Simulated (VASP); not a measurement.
Level of theory: PBE GGA, VASP's PBE PAW potentials (set 64) (plane waves; VASP).

The input files of a VASP run:

### INCAR
```
! general
SYSTEM =As
PREC   =Accurate
ENCUT  =400
LREAL  =F
LASPH  =T

! electronic loop
EDIFF  =1E-6
NELM   =100
ALGO   =Normal
LMAXMIX=4

! smearing
ISMEAR =2
SIGMA  =0.05

! functional
GGA    =PE

! ions
ISIF   =2

! output
LWAVE  =F
LCHARG =F
```

### KPOINTS
```
kpoints
0
gamma
 10 10 10
```

### POSCAR
```
As
1
    3.5887030000    -1.9171760000     0.0000000000
    3.5887030000     1.9171760000     0.0000000000
    2.6522810000     0.0000000000     3.1786060000
As
2
Direct
  0.2270000000   0.2270000000   0.2270000000
  0.7776690000   0.7776690000   0.7730000000
```

POTCAR, in this order: As (PBE.64 set). Program: vasp_std.

Output of the run:

OUTCAR:
```
 ion  position               nearest neighbor table
   1  0.227  0.227  0.227-   2 2.48   2 2.54   2 2.54
   2  0.778  0.778  0.773-   1 2.48   1 2.54   1 2.54
  LATTYP: Found a base centered monoclinic cell.
 ALAT       =     6.6273440428
 B/A-ratio  =     0.5785654065
 C/A-ratio  =     0.6246578579
 COS(beta)  =    -0.5554653734
 Subroutine PRICEL returns:
 Original cell was already a primitive cell.
 Subroutine GETGRP returns: Found  4 space group operations
The static configuration has the point symmetry C_1h.
 The point group associated with its full space group is C_2h.
The dynamic configuration has the point symmetry C_1h.
 Subroutine INISYM returns: Found  4 space group operations
 Subroutine IBZKPT returns following result:
 Found    282 irreducible k-points:

 Following reciprocal coordinates:
            Coordinates               Weight
  0.000000  0.000000  0.000000      1.000000
  0.100000  0.000000  0.000000      4.000000
  0.200000  0.000000  0.000000      4.000000
  0.300000  0.000000  0.000000      4.000000
  0.400000 -0.000000  0.000000      4.000000
...
```

**OSZICAR**
```
       N       E                     dE             d eps       ncg     rms          rms(c)
DAV:   1     0.254872835947E+02    0.25487E+02   -0.37466E+03  5084   0.747E+02
DAV:   2    -0.831519305581E+01   -0.33802E+02   -0.32779E+02  7873   0.112E+02
DAV:   3    -0.932412038689E+01   -0.10089E+01   -0.10060E+01  5925   0.234E+01
DAV:   4    -0.932909353300E+01   -0.49731E-02   -0.49720E-02  6401   0.173E+00
DAV:   5    -0.932910586576E+01   -0.12333E-04   -0.12333E-04  5816   0.749E-02    0.330E+00
DAV:   6    -0.931755510425E+01    0.11551E-01   -0.76410E-03  5734   0.647E-01    0.199E+00
DAV:   7    -0.931238602285E+01    0.51691E-02   -0.15610E-02  5661   0.964E-01    0.849E-02
DAV:   8    -0.931247256750E+01   -0.86545E-04   -0.92334E-04  5252   0.226E-01    0.366E-02
DAV:   9    -0.931251725673E+01   -0.44689E-04   -0.74841E-05  5975   0.681E-02    0.157E-02
DAV:  10    -0.931251934768E+01   -0.20909E-05   -0.60150E-06  5638   0.174E-02    0.418E-03
DAV:  11    -0.931251939199E+01   -0.44316E-07   -0.12567E-06  3717   0.917E-03
   1 F= -.93125194E+01 E0= -.93125192E+01  d E =-.859833E-06
```

File OUTCAR:
```
------------------------ aborting loop because EDIFF is reached ----------------------------------------
  FORCE on cell =-STRESS in cart. coord.  units (eV):
  Direction    XX          YY          ZZ          XY          YZ          ZX
  --------------------------------------------------------------------------------------
  Total        1.2527707      0.2242174      0.4682320      0.0000000      0.0000000     -0.4638853
  in kB       45.8897783      8.2132246     17.1516318      0.0000000      0.0000000    -16.9924097
  external PRESSURE =      23.7515449 kB  Pullay stress =       0.0000000 kB
  volume of cell :       43.74
      direct lattice vectors                 reciprocal lattice vectors
     3.588703000 -1.917176000  0.000000000     0.139326102 -0.260800260 -0.116255985
     3.588703000  1.917176000  0.000000000     0.139326102  0.260800260 -0.116255985
     2.652281000  0.000000000  3.178606000     0.000000000  0.000000000  0.314603320
 POSITION                                       TOTAL-FORCE (eV/Angst)
 -----------------------------------------------------------------------------------
      2.23134      0.00000      0.72154         0.609619      0.000000     -0.071375
      7.63186      0.00000      2.45706        -0.609619      0.000000      0.071375
 -----------------------------------------------------------------------------------
    total drift:                               -0.000001      0.000000      0.000000
  FREE ENERGIE OF THE ION-ELECTRON SYSTEM (eV)
  ---------------------------------------------------
  free  energy   TOTEN  =        -9.3125193920 eV

  energy  without entropy=       -9.3125185322  energy(sigma->0) =       -9.31251918
```
(Selected blocks of OUTCAR.)

**OUTCAR**
```
 val. band max:        5.1421047419   @ k =   0.4000   0.1000   0.1000

 cond. band min:       5.1899432469   @ k =   0.4000   0.2000   0.2000


 Fermi energy:         5.1755542315

 k-point     1 :       0.0000    0.0000    0.0000
  band No.  band energies     occupation
      1      -9.6262      2.00000
      2      -0.4801      2.00000
      3       2.8852      2.00000
      4       3.2162      2.00000
      5       3.2739      2.00000
      6       6.7883      0.00000
      7       7.9209      0.00000
      8       8.3801      0.00000
      9      12.0096      0.00000

 k-point     2 :       0.1000    0.0000    0.0000
  band No.  band energies     occupation
      1      -9.4966      2.00000
      2      -0.9806      2.00000
      3       2.8799      2.00000
      4       3.1032      2.00000
      5       3.3751      2.00000
      6       6.9815      0.00000
      7       7.7158      0.00000
      8       8.2463      0.00000
      9      11.2704      0.00000

 k-point     3 :       0.2000    0.0000    0.0000
  band No.  band energies     occupation
      1      -9.1114      2.00000
      2      -2.1521      2.00000
      3       2.7390      2.00000
      4       2.8558      2.00000
      5       3.7387      2.00000
      6       6.7469      0.00000
      7       7.4203      0.00000
      8       7.8292      0.00000
      9      10.9353      0.00000

 k-point     4 :       0.3000    0.0000    0.0000
  band No.  band energies     occupation
      1      -8.4845      2.00000
      2      -3.5506      2.00000
      3       2.5560      2.00000
      4       2.7057      2.00000
      5       4.1238      2.00000
      6       6.0763      0.00000
      7       6.7885      0.00000
      8       7.2844      0.00000
      9      11.8232      0.00000

 k-point     5 :       0.4000   -0.0000    0.0000
  band No.  band energies     occupation
      1      -7.6641      2.00000
      2      -4.9003      2.00000
      3       2.4206      2.00000
...
```

The compound is As in a distorted a7 structure: the cell is strained and one atom is shifted off its ideal site, which lowers the symmetry to C2/m and leaves large forces and an uneven stress. The cell was not relaxed at this level. The run is one of a series of settings (ISMEAR = 2, SIGMA = 0.05 against the base run), some of them coarse on purpose.
